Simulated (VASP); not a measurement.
## From an unnamed-code input to VASP: MgGeP2 (distorted II-IV-V2 ordering on zincblende lattice)

Unnamed-code input

```yaml
crystal:
  lattice:
    - [2.0898, 1.0301, 6.5702]
    - [-1.9162, 0.9866, 6.5256]
    - [0.0492, -2.4979, 6.6314]
  atoms:
    - { symbol: Mg, position: [0.0044, 0.0036, 0.0064] }
    - { symbol: Ge, position: [0.4761, 0.4886, 0.5067] }
    - { symbol: P, position: [0.3879, 0.3809, 0.3782] }
    - { symbol: P, position: [0.8846, 0.8736, 0.8581] }
kpoints:
  mp_grid: { grid: [6, 6, 6] }
hamiltonian:
  xc: pbesol
scf:
  occupations: { method: fermi_dirac, width: 0.02 }
  n_extra_bands: 5
output:
  forces: true
  stress: true
  eigenvalues: true
```

Task: Write VASP inputs for this cell and level of theory.

Result: 

INCAR

```
ISIF = 2
LASPH = .TRUE.
NSW = 0
EDIFF = 1E-7
SIGMA = 0.02
LREAL = .FALSE.
GGA = PS
NBANDS = 21
ENCUT = 520
NELM = 120
LCHARG = .FALSE.
IBRION = -1
LWAVE = .FALSE.
ISMEAR = -1
PREC = Accurate
```

KPOINTS

```
KPOINTS created by Atomic Simulation Environment
0
Gamma
6 6 6
0 0 0
```

POSCAR

```
Mg Ge P
 1.0000000000000000
     2.0897999999999999    1.0301000000000000    6.5701999999999998
    -1.9161999999999999    0.9866000000000000    6.5255999999999998
     0.0492000000000000   -2.4979000000000000    6.6314000000000002
 Mg  Ge  P
   1   1   2
Cartesian
  0.0026116800000000 -0.0079023600000000  0.0948420000000000
  0.0836281000000001 -0.2932025600000001  9.6766107600000009
  0.0993602800000001 -0.1693340499999999  7.5421771000000000
  0.2168632800000000 -0.3703277699999997 17.2031674199999998
```

VASP ran with the recommended PBE PAW datasets (26 valence electrons in the cell). Other inputs would serve too.

```
                                                                   unnamed                               VASP
gap between bands v and c on the k mesh  -0.09 eV (bands overlap: a metal)  -0.09 eV (bands overlap: a metal)
         least direct gap on the k mesh                            0.06 eV                            0.06 eV
                               pressure                           -0.6 GPa                           -0.6 GPa
                          largest force                          1.64 eV/Å                          1.61 eV/Å
```

The two codes use different PAW datasets and cutoffs. VASP's cell holds 26 valence electrons and the unnamed code's 34. The unnamed code's stress includes a Pulay correction; VASP's doesn't.

Run time: the PBEsol single point behind this (4 atoms in its input) took 13 min of wall time on one MPI rank of Intel Xeon Platinum 8488C. Command: `mpirun -np 1 vasp_std`. The host was shared with other jobs.
